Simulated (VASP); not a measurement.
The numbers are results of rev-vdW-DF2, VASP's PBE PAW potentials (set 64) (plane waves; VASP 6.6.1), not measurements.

Input for VASP

**INCAR**
```
! general
SYSTEM    =  Na2S
PREC      =  Accurate
ENCUT     =  520
LREAL     =  .False.
LASPH     =  .True.

! electronic loop
EDIFF     =  1E-7
NELM      =  100
ALGO      =  Normal

! smearing
ISMEAR    =  -5

! functional
GGA       =  MK
LUSE_VDW  =  .True.
AGGAC     =  0.0
PARAM1    =  0.1234568
PARAM2    =  0.7114
ZAB_VDW   =  -1.8867

! ions
ISIF      =  2

! output
LWAVE     =  .False.
LCHARG    =  .True.
LORBIT    =  11
NEDOS     =  601

! other
LEFG      =  .True.
```

**POSCAR**
```
Na2S
1
    0.0000000000     3.2613232805     3.2613232805
    3.2613232805     0.0000000000     3.2613232805
    3.2613232805     3.2613232805     0.0000000000
Na S
2 1
Direct
  0.2500000000   0.2500000000   0.2500000000
  0.7500000000   0.7500000000   0.7500000000
  0.0000000000   0.0000000000   0.0000000000
```

**KPOINTS**
```
Automatic
0
Gamma
7 7 7
0 0 0
```

POTCAR, in this order: Na_pv S (PBE.64 set). Program: vasp_std.

What VASP printed:

File OSZICAR:
```
       N       E                     dE             d eps       ncg     rms          rms(c)
DAV:   1     0.145971831744E+03    0.14597E+03   -0.10569E+04   560   0.144E+03
DAV:   2     0.653177549692E+01   -0.13944E+03   -0.13766E+03   602   0.351E+02
DAV:   3    -0.556147322856E+01   -0.12093E+02   -0.12041E+02   716   0.100E+02
DAV:   4    -0.577953109756E+01   -0.21806E+00   -0.21794E+00   638   0.148E+01
DAV:   5    -0.578462080464E+01   -0.50897E-02   -0.50893E-02   758   0.223E+00    0.357E+00
DAV:   6    -0.496978056687E+01    0.81484E+00   -0.18619E+00   626   0.718E+00    0.283E+00
DAV:   7    -0.491657561336E+01    0.53205E-01   -0.22408E-01   638   0.244E+00    0.194E+00
DAV:   8    -0.491934936147E+01   -0.27737E-02   -0.17701E-02   560   0.132E+00    0.657E-01
DAV:   9    -0.491920975873E+01    0.13960E-03   -0.23487E-04   770   0.147E-01    0.588E-01
DAV:  10    -0.492036099205E+01   -0.11512E-02   -0.82097E-03   572   0.587E-01    0.474E-01
DAV:  11    -0.491992556425E+01    0.43543E-03   -0.92192E-04   598   0.216E-01    0.201E-01
DAV:  12    -0.491989477780E+01    0.30786E-04   -0.11300E-04   614   0.774E-02    0.356E-02
DAV:  13    -0.491988592867E+01    0.88491E-05   -0.44131E-05   698   0.466E-02    0.268E-03
DAV:  14    -0.491988601105E+01   -0.82377E-07   -0.19394E-06   620   0.988E-03    0.906E-03
DAV:  15    -0.491988592825E+01    0.82798E-07   -0.52683E-07   650   0.418E-03
   1 F= -.49198859E+01 E0= -.49198859E+01  d E =0.000000E+00
```

File OUTCAR:
```
------------------------ aborting loop because EDIFF is reached ----------------------------------------
  FORCE on cell =-STRESS in cart. coord.  units (eV):
  Direction    XX          YY          ZZ          XY          YZ          ZX
  --------------------------------------------------------------------------------------
  Total       -0.0030027     -0.0030027     -0.0030027     -0.0000000      0.0000000     -0.0000000
  in kB       -0.0693434     -0.0693434     -0.0693434     -0.0000000      0.0000000     -0.0000000
  external PRESSURE =      -0.0693434 kB  Pullay stress =       0.0000000 kB
  volume of cell :       69.38
      direct lattice vectors                 reciprocal lattice vectors
     0.000000000  3.261323281  3.261323281    -0.153312002  0.153312002  0.153312002
     3.261323281  0.000000000  3.261323281     0.153312002 -0.153312002  0.153312002
     3.261323281  3.261323281  0.000000000     0.153312002  0.153312002 -0.153312002
 POSITION                                       TOTAL-FORCE (eV/Angst)
 -----------------------------------------------------------------------------------
      1.63066      1.63066      1.63066        -0.000000      0.000000      0.000000
      4.89198      4.89198      4.89198         0.000000     -0.000000     -0.000000
      0.00000      0.00000      0.00000         0.000000     -0.000000      0.000000
 -----------------------------------------------------------------------------------
    total drift:                                0.000000      0.000000      0.000000
  FREE ENERGIE OF THE ION-ELECTRON SYSTEM (eV)
  ---------------------------------------------------
  free  energy   TOTEN  =        -4.9198859282 eV

  energy  without entropy=       -4.9198859282  energy(sigma->0) =       -4.91988593

 total charge

# of ion       s       p       d       tot
------------------------------------------
    1        0.068   5.989   0.000   6.057
    2        0.068   5.989   0.000   6.057
    3        1.315   2.429   0.000   3.743
--------------------------------------------------
tot          1.451  14.407   0.000  15.858

 Electric field gradients after diagonalization (V/A^2)
 (convention: |V_zz| > |V_xx| > |V_yy|)
----------------------------------------------------------------------
 ion       V_xx      V_yy      V_zz     asymmetry (V_yy - V_xx)/ V_zz
----------------------------------------------------------------------
   1      -0.003    -0.003     0.006       0.000
   2      -0.003    -0.003     0.006       0.000
   3       0.000     0.000    -0.000       0.000
```
(Selected blocks of OUTCAR.)

### OUTCAR
```
 val. band max:        0.1525378180   @ k =   0.0000   0.0000   0.0000

 cond. band min:       2.5837740724   @ k =   0.0000   0.0000   0.0000


 Fermi energy:         0.1719168154

 k-point     1 :       0.0000    0.0000    0.0000
  band No.  band energies     occupation
      1     -22.1662      2.00000
      2     -22.1662      2.00000
      3     -22.1662      2.00000
      4     -22.1112      2.00000
      5     -22.1112      2.00000
      6     -22.1112      2.00000
      7      -9.9896      2.00000
      8       0.1525      2.00000
      9       0.1525      2.00000
     10       0.1525      2.00000
     11       2.5838      0.00000
     12       7.8914      0.00000
     13       7.8914      0.00000
     14       7.8914      0.00000

 k-point     2 :       0.1429    0.0000    0.0000
  band No.  band energies     occupation
      1     -22.1645      2.00000
      2     -22.1637      2.00000
      3     -22.1637      2.00000
      4     -22.1154      2.00000
      5     -22.1141      2.00000
      6     -22.1141      2.00000
      7      -9.9437      2.00000
      8      -0.3208      2.00000
      9       0.1265      2.00000
     10       0.1265      2.00000
     11       3.1909      0.00000
     12       7.5973      0.00000
     13       7.9902      0.00000
     14       7.9902      0.00000

 k-point     3 :       0.2857    0.0000    0.0000
  band No.  band energies     occupation
      1     -22.1593      2.00000
      2     -22.1564      2.00000
      3     -22.1564      2.00000
      4     -22.1259      2.00000
      5     -22.1221      2.00000
      6     -22.1221      2.00000
      7      -9.8378      2.00000
      8      -1.0332      2.00000
      9       0.0701      2.00000
     10       0.0701      2.00000
     11       4.1897      0.00000
     12       7.0450      0.00000
     13       7.6631      0.00000
     14       7.6631      0.00000

 k-point     4 :       0.4286    0.0000    0.0000
  band No.  band energies     occupation
...
```

The compound is Na2S in the antifluorite structure. It was relaxed first.
